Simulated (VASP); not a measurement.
# SnSeS: G0W0 gap of a sheet against vacuum, part 5 of 5

Wanted: the quasiparticle gap of a sheet of SnSeS, and how far the repeats disturb it.

VASP 6.6.1, plane waves and PAW; the level of theory is named at each step.

So far, quasiparticle gap on the mesh (eV): step 5 (G0W0, box 11 Å, bands in the sums 264) 1.90; step 8 (G0W0, box 12.5 Å, bands in the sums 296, height 12.5) 1.94; step 11 (G0W0, box 14 Å, bands in the sums 336, height 14) 1.98.

### Step 14. G0W0, box 18 Å, bands in the sums 424, height 18

This step: G0W0 on PBE; plane waves and PAW (Sn_d_GW, S_GW, Se_GW) (VASP 6.6.1).

File INCAR:

```
SYSTEM = SnSeS
PREC = Accurate
ENCUT = 300
ISMEAR = 0
SIGMA = 0.01
LREAL = .FALSE.
GGA = PE
NBANDS = 424
ALGO = EVGW0
NELMGW = 1
ENCUTGW = 90
NOMEGA = 48
PRECFOCK = Fast
NBANDSGW = 24
LWAVE = .FALSE.
LCHARG = .FALSE.
```

File POSCAR:

```
SnSeS
1.0
    3.7385596700      0.0000000000      0.0000000000
   -1.8692798350      3.2376876478      0.0000000000
    0.0000000000      0.0000000000     18.0000000000
Sn S Se
1 1 1
Direct
    0.0000000000      0.0000000000      0.5029143352
    0.3333333333      0.6666666667      0.5847828115
    0.6666666667      0.3333333333      0.4123028533
```

File KPOINTS:

```
Automatic mesh
0
Gamma
9 9 1
0 0 0
```

Potentials, in the order of the species: Sn_d_GW, S_GW and Se_GW (PBE family, release 64).

Run with:

```
> mpirun -np 8 vasp_std
```

Log:

```text
[banner, memory and clock lines left out]
running    8 mpi-ranks, on    1 nodes
[...]
[... a notice as in an earlier step ...]

 [... a notice as in an earlier step ...]

 LDA part: xc-table for (Slater+PW92), standard interpolation
 found WAVECAR, reading the header
 POSCAR, INCAR and KPOINTS ok, starting setup
[...]
reading WAVECAR
 the WAVECAR file was read successfully
 initial charge from wavefunction
 available memory per node:     31.51 GB, setting MAXMEM to     32263

 The Fermi energy was updated, please check that it is located mid-gap
 values below the HOMO (VB) or above the LUMO (CB) will cause erroneous energies
 E-fermi :  -2.3858

 calculate exact exchange contribution
 the WAVEDER file was read successfully
energies w=
    0.000    0.000    0.421    0.000    0.840    0.000    1.256    0.000
    1.667    0.000    2.073    0.000    2.471    0.000    2.863    0.000
    3.247    0.000    3.624    0.000    3.995    0.000    4.359    0.000
[...]
total number of BLAS operations      18838.52 Gflops
NQ=   8    0.3333    0.1111    0.0000,
|.........|.........|.........|.........|.........|.........|.........|.........
 performed      16140000 updates of chi_q(r,r)
 total number of BLAS operations      22557.34 Gflops
NQ=   9    0.4444    0.1111    0.0000,
|.........|.........|.........|.........|.........|.........|.........|.........
 performed      18287000 updates of chi_q(r,r)
 total number of BLAS operations      25749.07 Gflops
NQ=  10    0.2222    0.2222    0.0000,
|.........|.........|.........|.........|.........|.........|.........|.........
 performed      20434000 updates of chi_q(r,r)
 total number of BLAS operations      28794.42 Gflops
NQ=  11    0.3333    0.2222    0.0000,
|.........|.........|.........|.........|.........|.........|.........|.........
 performed      22948000 updates of chi_q(r,r)
 total number of BLAS operations      32478.73 Gflops
NQ=  12    0.3333    0.3333    0.0000,
|.........|.........|.........|.........|.........|.........|.........|.........
 performed      24281000 updates of chi_q(r,r)
 total number of BLAS operations      34334.00 Gflops
 resolving degeneracies of screened two electron integrals

 calculate QP shifts <psi_nk| G(iteration)W_0 |psi_nk>: iteration 1
 entering main loop
```

Elapsed: 6.7 min, on 8 MPI ranks of AMD EPYC 9R45, shared host; peak memory 4.9 GiB; 53 min of CPU time.

OUTCAR, selected parts (step 14):

```text
 QP shifts <psi_nk| G(iteration)W_0 |psi_nk>: iteration 1
 for sc-GW calculations column KS-energies equals QP-energies in previous step
 and V_xc(KS)=  KS-energies - (<T + V_ion + V_H > + <T+V_H+V_ion>^1  + <V_x>^1)
 k-point   1 :       0.0000    0.0000    0.0000
  band No.  KS-energies  QP-energies   sigma(KS)   V_xc(KS)     V^pw_x(r,r')   Z            occupation Imag(sigma)
    ...
     10      -3.7986      -4.3537     -13.9186     -13.1485     -15.6004       0.7207       2.0000       0.1492
     11      -3.7986      -4.3537     -13.9186     -13.1485     -15.6004       0.7207       2.0000       0.1492
     12      -2.8562      -3.4351     -13.1527     -12.3647     -14.3461       0.7347       2.0000       0.1248
     13      -2.8562      -3.4351     -13.1527     -12.3647     -14.3461       0.7347       2.0000       0.1248
     14      -1.1523      -0.5758     -10.6423     -11.3901      -7.9275       0.7710       0.0000       0.0355
     15       0.4577       0.9944      -9.4406     -10.1243      -5.9760       0.7850       0.0000      -0.0057
     16       1.9581       2.6295     -10.2135     -11.0930      -6.2221       0.7634       0.0000      -0.0427
     17       1.9581       2.6295     -10.2135     -11.0930      -6.2221       0.7634       0.0000      -0.0427
    ...

[... 1 part as in an earlier step ...]

[... 2 further parts left out ...]
[key lines of the parts left out:]
E-fermi :  -2.3858
```

The gap is now 2.059 eV, +158 meV against the lowest cell. Of the change against the lowest cell, +2 meV is already in the starting gap. The sheet keeps a typed, unrelaxed lattice constant, and the Coulomb interaction between its repeats isn't cut. Spin-orbit coupling is left out.

### Step 15. Ground state with more vacuum, box 23 Å, height 23

This step: PBE; plane waves and PAW (Sn_d_GW, S_GW, Se_GW) (VASP 6.6.1).

The cell is made 23 Å high around the same sheet, and the chain is run again; the band count grows with the volume, so that the sums reach the same energy.

File INCAR:

```
SYSTEM = SnSeS
PREC = Accurate
ENCUT = 300
EDIFF = 1E-08
NELM = 100
ISMEAR = 0
SIGMA = 0.01
LREAL = .FALSE.
ALGO = Normal
GGA = PE
NBANDS = 19
LORBIT = 11
LWAVE = .TRUE.
LCHARG = .FALSE.
KPAR = 8
```

File POSCAR:

```
SnSeS
1.0
    3.7385596700      0.0000000000      0.0000000000
   -1.8692798350      3.2376876478      0.0000000000
    0.0000000000      0.0000000000     23.0000000000
Sn S Se
1 1 1
Direct
    0.0000000000      0.0000000000      0.5022807840
    0.3333333333      0.6666666667      0.5663517655
    0.6666666667      0.3333333333      0.4313674504
```

KPOINTS is that of step 14.

Run with:

```
> mpirun -np 8 vasp_std
```

Log:

```text
[... set-up lines as in an earlier step ...]
 entering main loop
       N       E                     dE             d eps       ncg     rms          rms(c)
DAV:   1     0.228180702289E+03    0.22818E+03   -0.77179E+03   554   0.193E+03
DAV:   2     0.258362306440E+02   -0.20234E+03   -0.19410E+03   808   0.499E+02
DAV:   3    -0.889759390916E+01   -0.34734E+02   -0.34589E+02   680   0.162E+02
DAV:   4    -0.124853401102E+02   -0.35877E+01   -0.35831E+01   712   0.390E+01
[...]
DAV:  23    -0.124596994394E+02   -0.83079E-07   -0.55566E-10   536   0.494E-04    0.104E-05
DAV:  24    -0.124596994868E+02   -0.47397E-07   -0.37846E-10   474   0.311E-04    0.965E-06
DAV:  25    -0.124596994940E+02   -0.71655E-08   -0.15422E-10   448   0.317E-04
   1 F= -.12459699E+02 E0= -.12459699E+02  d E =-.231939E-26
 writing wavefunctions
```

Run time: 14 s. Hardware: 8 MPI ranks; peak memory 2.6 GiB.

OUTCAR, selected parts (step 15):

```text
  Total        0.5815606      0.5815606     -0.2140043     -0.0000000      0.0000000     -0.0000000
  in kB        3.3468671      3.3468671     -1.2315893     -0.0000000      0.0000000     -0.0000000
  external PRESSURE =       1.8207149 kB  Pullay stress =       0.0000000 kB

 POSITION                                       TOTAL-FORCE (eV/Angst)
 -----------------------------------------------------------------------------------
      0.00000      0.00000     11.55246        -0.000000      0.000000      0.002279
     -0.00000      2.15846     13.02609        -0.000000      0.000000      0.002779
      1.86928      1.07923      9.92145         0.000000     -0.000000     -0.005058
 -----------------------------------------------------------------------------------
    total drift:                                0.000000      0.000000      0.000322

  FREE ENERGIE OF THE ION-ELECTRON SYSTEM (eV)
  ---------------------------------------------------
  free  energy   TOTEN  =       -12.4596994940 eV

  energy  without entropy=      -12.4596994940  energy(sigma->0) =      -12.45969949

[... 1 part as in an earlier step ...]

[... 2 further parts left out ...]
[key lines of the parts left out:]
E-fermi :  -3.4902
```

### Step 16. Empty bands, box 23 Å, height 23

The empty bands are made again, for the run that follows.

File INCAR:

```
SYSTEM = SnSeS
PREC = Accurate
ENCUT = 300
ISMEAR = 0
SIGMA = 0.01
LREAL = .FALSE.
GGA = PE
NBANDS = 544
ALGO = Exact
NELM = 1
LWAVE = .TRUE.
LCHARG = .FALSE.
LOPTICS = .TRUE.
NEDOS = 1000
CSHIFT = 0.1
```

POSCAR is that of step 15.

KPOINTS is that of step 15.

Run with:

```
> mpirun -np 8 vasp_std
```

Log:

```text
[banner, memory and clock lines left out]
running    8 mpi-ranks, on    1 nodes
[...]
[... a notice as in an earlier step ...]

 LDA part: xc-table for (Slater+PW92), standard interpolation
 found WAVECAR, reading the header
  number of bands has changed, file:    19 present:   544
  trying to continue reading WAVECAR, but it might fail
 POSCAR, INCAR and KPOINTS ok, starting setup
[...]
reading WAVECAR
 random initialization beyond band           19
 the WAVECAR file was read successfully
 initial charge from wavefunction
 entering main loop
       N       E                     dE             d eps       ncg     rms          rms(c)
DIA:   1    -0.124596995017E+02   -0.12460E+02    0.00000E+00     0   0.000E+00
   1 F= -.12459700E+02 E0= -.12459700E+02  d E =-.237542E-28
 writing wavefunctions
 optical routines
 imaginary and real dielectric function
 recalculating local potential from charge density
 direction            1
 direction            2
 direction            3
```

The job ended after 2.5 min (8 MPI ranks; peak memory 4.6 GiB).

OUTCAR, selected parts (step 16):

```text
  Total        0.5815605      0.5815605     -0.2139768      0.0000000      0.0000000      0.0000000
  in kB        3.3468666      3.3468666     -1.2314315      0.0000000      0.0000000      0.0000000
  external PRESSURE =       1.8207673 kB  Pullay stress =       0.0000000 kB

 POSITION                                       TOTAL-FORCE (eV/Angst)
 -----------------------------------------------------------------------------------
      0.00000      0.00000     11.55246         0.000000      0.000000      0.002288
     -0.00000      2.15846     13.02609        -0.000000      0.000000      0.002776
      1.86928      1.07923      9.92145         0.000000     -0.000000     -0.005064
 -----------------------------------------------------------------------------------
    total drift:                                0.000000      0.000000      0.000336

  FREE ENERGIE OF THE ION-ELECTRON SYSTEM (eV)
  ---------------------------------------------------
  free  energy   TOTEN  =       -12.4596995017 eV

  energy  without entropy=      -12.4596995017  energy(sigma->0) =      -12.45969950

[... 1 part as in an earlier step ...]

[... 2 further parts left out ...]
[key lines of the parts left out:]
E-fermi :  -3.4871
```

WAVECAR now holds 544 bands for 26 electrons.

### Step 17. G0W0, box 23 Å, bands in the sums 544, height 23

This step: G0W0 on PBE; plane waves and PAW (Sn_d_GW, S_GW, Se_GW) (VASP 6.6.1).

File INCAR:

```
SYSTEM = SnSeS
PREC = Accurate
ENCUT = 300
ISMEAR = 0
SIGMA = 0.01
LREAL = .FALSE.
GGA = PE
NBANDS = 544
ALGO = EVGW0
NELMGW = 1
ENCUTGW = 90
NOMEGA = 48
PRECFOCK = Fast
NBANDSGW = 24
LWAVE = .FALSE.
LCHARG = .FALSE.
```

POSCAR is that of step 16.

KPOINTS is that of step 16.

Run with:

```
> mpirun -np 8 vasp_std
```

Log:

```text
[banner, memory and clock lines left out]
running    8 mpi-ranks, on    1 nodes
[...]
[... a notice as in an earlier step ...]

 [... a notice as in an earlier step ...]

 LDA part: xc-table for (Slater+PW92), standard interpolation
 found WAVECAR, reading the header
 POSCAR, INCAR and KPOINTS ok, starting setup
[...]
reading WAVECAR
 the WAVECAR file was read successfully
 initial charge from wavefunction
 available memory per node:     31.93 GB, setting MAXMEM to     32696

 The Fermi energy was updated, please check that it is located mid-gap
 values below the HOMO (VB) or above the LUMO (CB) will cause erroneous energies
 E-fermi :  -3.0920

 calculate exact exchange contribution
 the WAVEDER file was read successfully
energies w=
    0.000    0.000    0.421    0.000    0.841    0.000    1.257    0.000
    1.669    0.000    2.074    0.000    2.473    0.000    2.865    0.000
    3.249    0.000    3.627    0.000    3.998    0.000    4.362    0.000
[...]
total number of BLAS operations      39717.26 Gflops
NQ=   8    0.3333    0.1111    0.0000,
|.........|.........|.........|.........|.........|.........|.........|.........
 performed      20772000 updates of chi_q(r,r)
 total number of BLAS operations      47485.18 Gflops
NQ=   9    0.4444    0.1111    0.0000,
|.........|.........|.........|.........|.........|.........|.........|.........
 performed      23535000 updates of chi_q(r,r)
 total number of BLAS operations      53955.40 Gflops
NQ=  10    0.2222    0.2222    0.0000,
|.........|.........|.........|.........|.........|.........|.........|.........
 performed      26298000 updates of chi_q(r,r)
 total number of BLAS operations      60569.94 Gflops
NQ=  11    0.3333    0.2222    0.0000,
|.........|.........|.........|.........|.........|.........|.........|.........
 performed      29531000 updates of chi_q(r,r)
 total number of BLAS operations      68224.87 Gflops
NQ=  12    0.3333    0.3333    0.0000,
|.........|.........|.........|.........|.........|.........|.........|.........
 performed      31249000 updates of chi_q(r,r)
 total number of BLAS operations      72014.96 Gflops
 resolving degeneracies of screened two electron integrals

 calculate QP shifts <psi_nk| G(iteration)W_0 |psi_nk>: iteration 1
 entering main loop
```

Wall time 11 min (8 MPI ranks); peak memory 7 GiB.

OUTCAR, selected parts (step 17):

```text
 QP shifts <psi_nk| G(iteration)W_0 |psi_nk>: iteration 1
 for sc-GW calculations column KS-energies equals QP-energies in previous step
 and V_xc(KS)=  KS-energies - (<T + V_ion + V_H > + <T+V_H+V_ion>^1  + <V_x>^1)
 k-point   1 :       0.0000    0.0000    0.0000
  band No.  KS-energies  QP-energies   sigma(KS)   V_xc(KS)     V^pw_x(r,r')   Z            occupation Imag(sigma)
    ...
     10      -4.5039      -5.1015     -13.9767     -13.1483     -15.6073       0.7212       2.0000       0.1458
     11      -4.5039      -5.1015     -13.9767     -13.1483     -15.6073       0.7212       2.0000       0.1458
     12      -3.5626      -4.1837     -13.2098     -12.3649     -14.3536       0.7350       2.0000       0.1226
     13      -3.5626      -4.1837     -13.2098     -12.3649     -14.3536       0.7350       2.0000       0.1226
     14      -1.8583      -1.2559     -10.6093     -11.3903      -7.9197       0.7713       0.0000       0.0241
     15      -0.2485       0.3160      -9.4045     -10.1234      -5.9644       0.7852       0.0000      -0.0155
     16       1.2522       1.9464     -10.1843     -11.0930      -6.2205       0.7640       0.0000      -0.0560
     17       1.2522       1.9464     -10.1843     -11.0930      -6.2205       0.7640       0.0000      -0.0560
    ...

[... 1 part as in an earlier step ...]

[... 2 further parts left out ...]
[key lines of the parts left out:]
E-fermi :  -3.0920
```

The gap is now 2.127 eV, +226 meV against the lowest cell. Of the change against the lowest cell, +2 meV is already in the starting gap. The sheet keeps a typed, unrelaxed lattice constant, and the Coulomb interaction between its repeats isn't cut. Spin-orbit coupling is left out.

### Step 18. Summary

This step: GW series: G0W0 on PBE; plane waves and PAW (VASP 6.6.1).

Derived from the runs above.

Gaps by cell height:

```tsv
cell height (Å)	bands	Kohn-Sham gap at PBE (eV)	quasiparticle gap (eV)	direct quasiparticle gap (eV)	cost (core minutes)
11	264	0.9389	1.901	2.381	25.41
12.5	296	0.9395	1.94	2.418	29.2
14	336	0.94	1.985	2.464	36.95
18	424	0.9409	2.059	2.537	62.55
23	544	0.9413	2.127	2.603	109.8
```

### Step 19. What came out

- G0W0 on PBE, 264 bands, ENCUTGW 90 eV, NOMEGA 48, mesh 9×9×1: 0.939 → 1.901 eV

**Reading.** G0W0 gives a quasiparticle gap of 1.901 eV on the mesh in the lowest cell, 0.96 eV over the PBE gap on the same mesh. On mesh and path the starting valence top lies at Γ and the conduction bottom at (0.5, 0), so the starting gap is indirect. The GW mesh misses an edge: at the starting level the gap along the path is 0.06 eV smaller, and with that offset the quasiparticle gap would be about 1.84 eV. From a height of 11 to 23 Å the starting gap changes by +2 meV and the G0W0 gap by +226 meV: the repeated sheets screen one another through the long-range Coulomb interaction, which isn't cut here. A line against one over the height, fitted to all points, misses them by up to 8 meV and gives 2.33 eV at infinite height. Fitted without the tallest cell, the line predicts 2.112 eV for it, against 2.127 eV computed. The in-plane mesh is fixed, and for a sheet its error grows with the height, so the extrapolated value isn't the converged gap of the free sheet. Bands, response cutoff and mesh weren't tested for convergence. In Sn_d_GW the d shell is in the valence without all the semicore s and p states of the same shell; those stay frozen in the core, and how far that moves the GW gap wasn't tested here. Spin-orbit coupling is left out; with Sn and Se in the cell it can split or shift band edges, by an amount that depends on which atoms form them and isn't tested here. Not tabulated here, as repeats of values shown or as unfit to read for their mesh, reference level or band range: pressures of a box with vacuum or a charge (ground state, ground state with more vacuum, relaxation); gaps (empty bands, relaxation); eps2 curves (empty bands); eps1 curves and static values (empty bands).

[Lines on the potential files, build, host, timing and source positions are cut from VASP's logs without a mark.]

[Logs are printed without paths, hosts, clocks, repeated set-up lines and the standing remarks that a program may print on its own settings, such as how far it seeks lower states.]

[Hosts, paths, dates, database ids (printed as entryN), source tags and the programs' standing remarks are cut or masked in the printed files.]

[Pressures printed for these runs are not shown converged in the cutoff: they can be off by several GPa and have the wrong sign.]

[In band tables of VASP the shares of atoms and orbitals are scaled to a sum of 1 inside the atoms' spheres.]
